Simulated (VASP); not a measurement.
SiSO, 3 atoms in the cell. The cell holds a slab with vacuum, 3 atoms: a = 2.687 Å, b = 2.687 Å, c = 32.000 Å, α = 90.00°, β = 90.00°, γ = 120.00°. The cell was built by a generator and needn't be a form met in nature.

```yaml
Program: VASP 6.6.1
Task: single point
Functional: PBE
Dispersion: D3(BJ)
Potentials_or_basis: VASP PAW PBE potentials, release 64 (Si, O, S)
Cutoff: 520 eV
k_mesh: 9 × 9 × 1
Occupations: gaussian, width 0.1 eV
Spin: no spin polarisation
Dipole_correction: yes
Further_INCAR_settings: ALGO = Normal; EDIFF = 1e-06; NBANDS = 15
```

Potentials or basis: VASP PAW PBE potentials, release 64 (Si, O, S).

The run is started by

```console
$ cat potpaw_PBE.64/Si/POTCAR potpaw_PBE.64/O/POTCAR potpaw_PBE.64/S/POTCAR > POTCAR
$ mpirun -np 1 vasp_std > vasp.out
```

Hardware: 1 thread of Intel(R) Xeon(R) 6975P-C (Granite Rapids), with other jobs on the host.

Q: Estimate the wall time of this run.

A: Run time: 32 s on 1 thread of Intel(R) Xeon(R) 6975P-C (Granite Rapids), on a shared host, peak memory 0.31 GiB. Counts: scf iterations 26, k points 12.
